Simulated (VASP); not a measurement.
A 63-atom supercell of GaAs (zinc blende) holds Se on the As site with a neighbouring Ga vacancy in charge state +0. It is relaxed twice, once without spin polarisation (0 μB) and once spin-polarised with the total moment held at 2 μB. These are PBE GGA, VASP's PBE PAW potentials (set 64) (plane waves; VASP) values and carry that method's errors. Settings: PREC = Normal, LREAL = Auto, ISYM = 0, EDIFF = 1E-5, 400 eV cut-off, 1×1×1 Γ-centred mesh, Gaussian smearing of 0.050 eV, potentials Ga As Se.

The supercell is sampled at Γ alone, which is coarse: total energies, pressure and levels can be off, energies of defects by several tenths of an eV.

Task: Which of the two runs ends lower, by how much, and does this settle the spin of the ground state?

Result: The run with 2 μB ends lower, by 0.04 eV (energies extrapolated to zero smearing). This doesn't settle the ground state: the difference is smaller than the error of sampling at Γ alone, and the unpolarised run has partly filled levels at the Fermi energy, with an entropy term of 0.06 eV, so it isn't a clean singlet.

The cell is a supercell with a defect, built from GaAs (zinc blende).
